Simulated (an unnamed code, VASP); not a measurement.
One calculation of Zr2CO2, two programs

```
Zr C O
1.0
     3.19535    0.00000    0.00000
    -1.59768    2.76726    0.00000
     0.00000    0.00000   34.00000
Zr C O
2 1 2
Cartesian
  0.0000 1.8448 18.4776
  1.5977 0.9224 15.5224
  0.0000 0.0000 17.0000
  0.0000 0.0000 19.5564
  0.0000 0.0000 14.4436
```

The cell was built by a generator and needn't be a form met in nature.

Alike in both runs: functional PBE; dispersion D3(BJ); k mesh 12 × 12 × 1; occupations gaussian, width 0.02 eV; no spin polarisation.

The unnamed code relaxed the structure, and its values are those at the end. VASP's run is a single point on that final structure, the one shown.

|  | VASP | unnamed code |
| --- | --- | --- |
| version | VASP 6.6.1 | unnamed code |
| potentials or method | VASP PAW PBE potentials, release 64 (Zr_sv, C, O) | scalar-relativistic, plane waves, PAW |
| plane-wave cutoff (eV) | 520 | 420 |
| valence electrons in the cell | 40 | 40 |

|  | VASP | unnamed code | unnamed code less VASP |
| --- | --- | --- | --- |
| gap on the k mesh at the Fermi level (eV) | 0.56 | 0.56 | 0.000 |
| least direct gap on the mesh (eV) | 0.65 | 0.65 | +0.001 |
| rms of the force components (eV/Å) | 0.010 | 0.001 | -0.0094 |

The functional is the same, so the differences come from potentials, cutoffs and numerics.

Expect the measured gap to be larger: semilocal functionals such as PBE lack the derivative discontinuity.
